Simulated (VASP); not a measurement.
# BaAlGeH (P1) in VASP: a series of runs

Runs on BaAlGeH. Level: r2SCAN. Tasks: single point.

Everything below comes from runs of VASP 6.6.1. Logs are shortened: lines on timing, memory, paths and dates and some standing lists are left out, and cuts for length are marked.

### 1 The cell of the first run

The typed cell holds 8 atoms: a = 6.530 Å, b = 4.492 Å, c = 6.795 Å, α = 67.88°, β = 99.10°, γ = 72.31°.

### 2 Single point, r2SCAN

Input file POSCAR:

```
BaAlGeH
1.0
    2.1093356900      3.6542310400     -4.9835240900
   -2.2323622300      3.8959465700      0.1231294100
    2.0174989900      3.9425810200      5.1532839600
Ba Al Ge H
2 2 2 2
Direct
    0.0068640000      0.9912730000      0.9968660000
    0.5125230000      0.9712180000      0.5190150000
    0.0647260000      0.6748000000      0.6017150000
    0.5751200000      0.6679940000      0.1093780000
    0.4308990000      0.3715320000      0.8818520000
    0.9449220000      0.3158970000      0.3980470000
    0.3917160000      0.6587350000      0.2719260000
    0.8941730000      0.6524970000      0.7722140000
```

Input file INCAR.step1:

```
SYSTEM = BaAlGeH
ALGO = Normal
EDIFF = 1E-4
ENCUT = 520
GGA = PE
ISMEAR = -1
LASPH = .True.
LCHARG = .False.
LREAL = .False.
LWAVE = .True.
NBANDS = 38
NELM = 100
PREC = Accurate
SIGMA = 0.1
```

Input file INCAR.step2:

```
SYSTEM = BaAlGeH
ALGO = Normal
EDIFF = 1E-7
ENCUT = 520
ISIF = 2
ISMEAR = -1
ISTART = 1
LASPH = .True.
LCHARG = .False.
LMIXTAU = .True.
LREAL = .False.
LWAVE = .False.
METAGGA = R2SCAN
NBANDS = 38
NELM = 100
PREC = Accurate
SIGMA = 0.1
```

Input file KPOINTS:

```
Automatic mesh
0
Gamma
  3 5 3
  0.5 0.5 0.5
```

Potentials or basis: VASP PAW PBE potentials, release 64 (Ba_sv, Al, Ge_d, H).

Run with:

```sh
$ cat potpaw_PBE.64/Ba_sv/POTCAR potpaw_PBE.64/Al/POTCAR potpaw_PBE.64/Ge_d/POTCAR potpaw_PBE.64/H/POTCAR > POTCAR
$ cp INCAR.step1 INCAR
$ mpirun -np 1 vasp_std > vasp.out
$ cp INCAR.step2 INCAR
$ mpirun -np 1 vasp_std > vasp.out
```

OUTCAR:

```text
SYSTEM = BaAlGeH
   EDIFF = 1E-7
   ENCUT = 520
   ISIF = 2
   ISMEAR = -1
   ISTART = 1
   LASPH = .True.
   LREAL = .False.
   METAGGA = R2SCAN
   NELM = 100
   PREC = Accurate

 ion  position               nearest neighbor table
   1  0.007  0.991  0.997-   7 2.48   8 2.57   8 2.69   4 3.38   3 3.41   6 3.42   5 3.44   3 3.50
                             6 3.56   4 3.60   6 3.67   5 3.70   5 3.71   3 3.72   4 3.87   2 4.20
   2  0.513  0.971  0.519-   8 2.42   7 2.68   7 2.73   5 3.15   3 3.31   6 3.38   4 3.51   4 3.56
                             5 3.57   3 3.60   4 3.63   6 3.67   3 3.89   1 4.20   1 4.25   1 4.40
   3  0.065  0.675  0.602-   8 1.73   5 2.41   6 2.47   6 2.69   2 3.31   1 3.41   1 3.50   2 3.60
                             1 3.72   2 3.89
   4  0.575  0.668  0.109-   7 1.75   6 2.45   5 2.63   5 2.70   1 3.38   2 3.51   2 3.56   1 3.60
                             2 3.63   1 3.87
   5  0.431  0.372  0.882-   3 2.41   4 2.63   4 2.70   2 3.15   1 3.44   2 3.57   1 3.70   1 3.71

   6  0.945  0.316  0.398-   4 2.45   3 2.47   3 2.69   2 3.38   1 3.42   1 3.56   2 3.67   1 3.67

   7  0.392  0.659  0.272-   4 1.75   1 2.48   2 2.68   2 2.73
   8  0.894  0.652  0.772-   3 1.73   2 2.42   1 2.57   1 2.69

  LATTYP: Found a triclinic cell.
 ALAT       =     6.5297943231
 B/A-ratio  =     1.1268119964
 C/A-ratio  =     0.6879055492
 COS(alpha) =     0.0069010800
 COS(beta)  =     0.3039190531
 COS(gamma) =     0.5558325540

  Lattice vectors:

 A1 = (  -2.1093356900,  -3.6542310400,   4.9835240900)
 A2 = (  -6.3591969100,  -3.7008654900,  -0.0466304600)
 A3 = (   2.2323622300,  -3.8959465700,  -0.1231294100)

Analysis of symmetry for initial positions (statically):
=====================================================================
 Subroutine PRICEL returns:
 Original cell was already a primitive cell.

 Routine SETGRP: Setting up the symmetry group for a
 triclinic supercell.

 Subroutine GETGRP returns: Found  1 space group operations
 (whereof  1 operations were pure point group operations)
 out of a pool of  2 trial point group operations.

The static configuration has the point symmetry C_1 .

Analysis of symmetry for dynamics (positions and initial velocities):
=====================================================================
 Subroutine PRICEL returns:
 Original cell was already a primitive cell.

 Routine SETGRP: Setting up the symmetry group for a
 triclinic supercell.

 Subroutine GETGRP returns: Found  1 space group operations
 (whereof  1 operations were pure point group operations)
 out of a pool of  2 trial point group operations.

The dynamic configuration has the point symmetry C_1 .

 Subroutine INISYM returns: Found  1 space group operations
 (whereof  1 operations are pure point group operations),
 and found     1 'primitive' translations

----------------------------------------------------------------------------------------

                                     Primitive cell

  volume of cell :     167.3032

  direct lattice vectors                    reciprocal lattice vectors
     2.109335690  3.654231040 -4.983524090     0.117101603  0.070246181 -0.099587686
    -2.232362230  3.895946570  0.123129410    -0.229997040  0.125067915 -0.005641371
     2.017498990  3.942581020  5.153283960     0.118739442  0.064943830  0.097878749

  length of vectors
     6.529794323  4.491881750  6.794893880     0.169011889  0.261863413  0.167023967

  position of ions in fractional coordinates (direct lattice)
     0.006864000  0.991273000  0.996866000
     0.512523000  0.971218000  0.519015000
     0.064726000  0.674800000  0.601715000
     0.575120000  0.667994000  0.109378000
     0.430899000  0.371532000  0.881852000
     0.944922000  0.315897000  0.398047000
     0.391716000  0.658735000  0.271926000
     0.894173000  0.652497000  0.772214000

  ion indices of the primitive-cell ions
   primitive index   ion index
                 1           1
                 2           2
                 3           3
                 4           4
                 5           5
                 6           6
                 7           7
                 8           8

----------------------------------------------------------------------------------------

 KPOINTS: Automatic mesh

Automatic generation of k-mesh.
 Grid dimensions read from file:
 generate k-points for:    3    5    3

 Generating k-lattice:

  Cartesian coordinates                     Fractional coordinates (reciprocal lattice)
     0.039033868  0.023415394 -0.033195895     0.333333333  0.000000000  0.000000000
    -0.045999408  0.025013583 -0.001128274     0.000000000  0.200000000  0.000000000
     0.039579814  0.021647943  0.032626250    -0.000000000  0.000000000  0.333333333

  Length of vectors
     0.056337296  0.052372683  0.055674656

  Shift w.r.t. Gamma in fractional coordinates (k-lattice)
     0.500000000  0.500000000  0.500000000

 Subroutine IBZKPT returns following result:
 ===========================================

 Found     23 irreducible k-points:

 Following reciprocal coordinates:
            Coordinates               Weight
  0.166667  0.100000  0.166667      2.000000
  0.500000  0.100000  0.166667      2.000000
 -0.166667  0.100000  0.166667      2.000000
  0.166667  0.300000  0.166667      2.000000
  0.500000  0.300000  0.166667      2.000000
 -0.166667  0.300000  0.166667      2.000000
[... 15 lines left out ...]
  0.166667  0.500000  0.500000      2.000000
  0.500000  0.500000  0.500000      1.000000
   k-points           NKPTS =     23   k-points in BZ     NKDIM =     23   number of bands    NBANDS=     38
   number of dos      NEDOS =    301   number of ions     NIONS =      8
   total plane-waves  NPLWV =  97200
   dimension x,y,z NGX =    50 NGY =   36 NGZ =   54
   dimension x,y,z NGXF=   100 NGYF=   72 NGZF=  108
   ions per type =               2   2   2   2
   NGX,Y,Z   is equivalent  to a cutoff of  12.73, 13.32, 13.21 a.u.
   NGXF,Y,Z  is equivalent  to a cutoff of  25.46, 26.65, 26.42 a.u.
 SYSTEM =  BaAlGeH
   PREC   = accura    normal or accurate (medium, high low for compatibility)
   ISTART =      1    job   : 0-new  1-cont  2-samecut
   ICHARG =      0    charge: 1-file 2-atom 10-const
   ISPIN  =      1    spin polarized calculation?
   LNONCOLLINEAR =      F non collinear calculations
   LSORBIT =      F    spin-orbit coupling
   LASPH  =      T    aspherical Exc in radial PAW
   ENCUT  =  520.0 eV  38.22 Ry    6.18 a.u.  12.14  8.35 12.63*2*pi/ulx,y,z
   NELM   =    100;   NELMIN=  2; NELMDL=  0     # of ELM steps
   EDIFF  = 0.1E-06   stopping-criterion for ELM
   LREAL  =      F    real-space projection
   EDIFFG = 0.1E-05   stopping-criterion for IOM
   NSW    =      0    number of steps for IOM
   IBRION =     -1    ionic relax: 0-MD 1-quasi-New 2-CG
   NFREE  =      0    steps in history (QN), initial steepest desc. (CG)
   ISIF   =      2    stress and relaxation
   ISYM   =      2    0-nonsym 1-usesym 2-fastsym
   POTIM  = 0.5000    time-step for ionic-motion
   TEBEG  =    0.0;   TEEND  =   0.0 temperature during run
   PSTRESS=    0.0 pullay stress
   NELECT =      56.0000    total number of electrons
   NUPDOWN=      -1.0000    fix difference up-down
   EMIN   =  10.00;   EMAX   =-10.00  energy-range for DOS
   EFERMI =   0.00;   METHOD = LEGACY
   ISMEAR =    -1;   SIGMA  =   0.10  broadening in eV -4-tet -1-fermi 0-gaus
   EFERMI_NEDOS =   21; number of points for ismear=-14 and -15
   IALGO  =     38    algorithm
   IMIX   =      4    mixing-type and parameters
     AMIX     =   0.40;   BMIX     =  1.00
     AMIX_MAG =   1.60;   BMIX_MAG =  1.00
  volume/ion in A,a.u.               =      20.91       141.13
  Fermi-wavevector in a.u.,A,eV,Ry     =   1.136674  2.148003 17.579119  1.292029
  Thomas-Fermi vector in A             =   2.273380
   LORBIT       =      0    0 simple, 1 ext, 2 COOP (PROOUT), +10 PAW based schemes
   METAGGA = R2SCAN    functional components
   LHFCALC =     F    Hartree Fock is set to
   AEXX    =    0.0000 exact exchange contribution
   IVDW    =     0    specifies the selected vdW correction
   LEPSILON=     F    determine dielectric tensor
   LRPA    =     F    only Hartree local field effects (RPA)
 non-spin polarized calculation
  energy-cutoff  :      520.00
  volume of cell :      167.30
 maximum number of plane-waves:      4523
 NGX is ok and might be reduce to    50
   NGX = 25   NGY = 17   NGZ = 25

 number of electron      56.0000000 magnetization

 Free energy of the ion-electron system (eV)
  ---------------------------------------------------
  ext. energy  EPLUGINS =         0.00000000
  ---------------------------------------------------
  free energy    TOTEN  =      -105.43660097 eV

  energy without entropy =     -105.43553272  energy(sigma->0) =     -105.43606685

 E-fermi :   4.1864     XC(G=0): -10.0345

 val. band max:        3.5785445826   @ k =   0.5000   0.1000   0.5000
 cond. band min:       4.7572195179   @ k =   0.5000   0.1000   0.5000
 fundamental gap:      1.1786749354
 Fermi energy:         4.1864485517

 k-point     1 :       0.1667    0.1000    0.1667
  band No.  band energies     occupation
      1     -24.4698      2.00000
      2     -24.3905      2.00000
      3     -20.2560      2.00000
      4     -20.2510      2.00000
      5     -20.2001      2.00000
      6     -20.1967      2.00000
[... 30 lines left out ...]
     37       8.6003      0.00000
     38       8.9183      0.00000

 k-point     2 :       0.5000    0.1000    0.1667
  band No.  band energies     occupation
      1     -24.4631      2.00000
      2     -24.3967      2.00000
      3     -20.2560      2.00000
      4     -20.2510      2.00000
      5     -20.2001      2.00000
      6     -20.1969      2.00000
[... 30 lines left out ...]
     37       8.5728      0.00000
     38       8.7528      0.00000
[... 818 lines left out ...]
     37       9.4799      0.00000
     38       9.6880      0.00000

 k-point    23 :       0.5000    0.5000    0.5000
  band No.  band energies     occupation
      1     -24.4472      2.00000
      2     -24.3826      2.00000
      3     -20.2543      2.00000
      4     -20.2516      2.00000
      5     -20.2003      2.00000
      6     -20.1969      2.00000
[... 30 lines left out ...]
     37       9.5549      0.00000
     38      10.0072      0.00000

------------------------ aborting loop because EDIFF is reached ----------------------------------------

  FORCE on cell =-STRESS in cart. coord.  units (eV):
  Direction    XX          YY          ZZ          XY          YZ          ZX
  --------------------------------------------------------------------------------------
  -------------------------------------------------------------------------------------
  Total        5.0259669     -1.3460412      3.3612797      3.2799120     -3.5744769     -0.1135888
  in kB       48.1311226    -12.8903503     32.1892623     31.4100451    -34.2309429     -1.0877818
  external PRESSURE =      22.4766782 kB  Pullay stress =       0.0000000 kB

 VOLUME and BASIS-vectors are now :
 -----------------------------------------------------------------------------
  energy-cutoff  :      520.00
  volume of cell :      167.30
      direct lattice vectors                 reciprocal lattice vectors
     2.109335690  3.654231040 -4.983524090     0.117101603  0.070246181 -0.099587686
    -2.232362230  3.895946570  0.123129410    -0.229997040  0.125067915 -0.005641371
     2.017498990  3.942581020  5.153283960     0.118739442  0.064943830  0.097878749

 POSITION                                       TOTAL-FORCE (eV/Angst)
 -----------------------------------------------------------------------------------
     -0.18723      7.81725      5.22498        -0.088784     -0.055211      0.121739
     -0.03992      7.70295      0.24005        -1.105189     -0.098113     -0.319277
     -0.15591      5.23782      2.86133         0.078983     -0.599808      0.076757
     -0.05741      5.13532     -2.22022        -0.520557     -0.241152      0.421750
      1.85865      6.49885      2.44278         1.535620      0.059244      0.204003
      2.09102      6.25301     -2.61890        -0.236766      0.643839     -0.023792
     -0.09566      5.06991     -0.46970         0.144015      0.152471     -0.302655
      1.98744      8.85412     -0.39635         0.192679      0.138730     -0.178524
 -----------------------------------------------------------------------------------
    total drift:                                0.000808     -0.000476     -0.000984

  FREE ENERGIE OF THE ION-ELECTRON SYSTEM (eV)
  ---------------------------------------------------
  free  energy   TOTEN  =      -105.4366009710 eV

  energy  without entropy=     -105.4355327228  energy(sigma->0) =     -105.43606685
```

Run time: 6.6 min. Hardware: 1 thread of Intel Xeon 6975P-C (Granite Rapids), shared host; peak memory 0.42 GiB.

Results:

| Quantity | Value |
| --- | --- |
| Free energy | -105.4366 eV |
| Pressure | 2.2 GPa |
| Largest force | 1.550 eV/Å |
| Band gap on the k mesh | 1.18 eV |

Forces in eV/Å, atoms in the order of the input:
```
Ba  -0.089 -0.055  0.122
Ba  -1.105 -0.098 -0.319
Al   0.079 -0.600  0.077
Al  -0.521 -0.241  0.422
Ge   1.536  0.059  0.204
Ge  -0.237  0.644 -0.024
H    0.144  0.152 -0.303
H    0.193  0.139 -0.179
```

Stress tensor (GPa, compression positive):
```
 4.81  3.14 -0.11
 3.14 -1.29 -3.42
-0.11 -3.42  3.22
```

Levels at points of the mesh, in eV from the valence-band top:
```
           k point  band 24  band 25  band 26  band 27  band 28  band 29  band 30  band 31  band 32  band 33
(0.50, 0.50, 0.50)    -3.09    -1.58    -1.03    -0.61    -0.31     1.26     2.08     3.20     3.63     3.94
```

Caveat: the stress differs along the axes, from -1 to 5 GPa; the PAW data sets were made with another functional, which shifts forces and pressure a little; spin-orbit coupling is left out, which moves the levels of the heavy elements; a shifted mesh leaves out Γ, where band edges can lie.

### 3 Single point, r2SCAN

POSCAR is that of step 2.

Input file INCAR.step1:

```
ALGO = Normal
EDIFF = 1E-4
ENCUT = 520
GGA = PE
ISMEAR = -1
ISYM = 0
LASPH = T
LCHARG = F
LREAL = F
LWAVE = T
NBANDS = 38
NELM = 100
PREC = Accurate
SIGMA = 0.1
```

Input file INCAR.step2:

```
ALGO = Normal
EDIFF = 1E-7
ENCUT = 520
ISIF = 2
ISMEAR = -1
ISTART = 1
ISYM = 0
LASPH = T
LCHARG = F
LMIXTAU = T
LREAL = F
LWAVE = F
METAGGA = R2SCAN
NBANDS = 38
NELM = 100
PREC = Accurate
SIGMA = 0.1
```

KPOINTS is that of step 2.

Potentials or basis: VASP PAW PBE potentials, release 64 (Ba_sv, Al, Ge_d, H).

Run with:

```sh
$ cat potpaw_PBE.64/Ba_sv/POTCAR potpaw_PBE.64/Al/POTCAR potpaw_PBE.64/Ge_d/POTCAR potpaw_PBE.64/H/POTCAR > POTCAR
$ cp INCAR.step1 INCAR
$ mpirun -np 1 vasp_std > vasp.out
$ cp INCAR.step2 INCAR
$ mpirun -np 1 vasp_std > vasp.out
```

Run time: 6.4 min. Hardware: 1 thread of Intel Xeon 6975P-C (Granite Rapids), shared host; peak memory 0.41 GiB.

It converged, with:

```yaml
Free_energy: -105.4366 eV
Pressure: 2.2 GPa
Largest_force: 1.550 eV/Å
Band_gap_on_the_k_mesh: 1.18 eV
```

Forces on the atoms (eV/Å):
```
Ba  -0.089 -0.055  0.122
Ba  -1.105 -0.098 -0.319
Al   0.079 -0.600  0.077
Al  -0.521 -0.241  0.422
Ge   1.536  0.059  0.204
Ge  -0.237  0.644 -0.024
H    0.144  0.152 -0.303
H    0.193  0.139 -0.179
```

Stress tensor (GPa, compression positive):
```
 4.81  3.14 -0.11
 3.14 -1.29 -3.42
-0.11 -3.42  3.22
```

Levels at points of the mesh, in eV from the valence-band top:
```csv
k point,band 24,band 25,band 26,band 27,band 28,band 29,band 30,band 31,band 32,band 33
"(0.50, 0.50, 0.50)",-3.09,-1.58,-1.03,-0.61,-0.31,1.26,2.08,3.20,3.63,3.94
```

Caveat: the stress differs along the axes, from -1 to 5 GPa; the PAW data sets were made with another functional, which shifts forces and pressure a little; spin-orbit coupling is left out, which moves the levels of the heavy elements; a shifted mesh leaves out Γ, where band edges can lie.
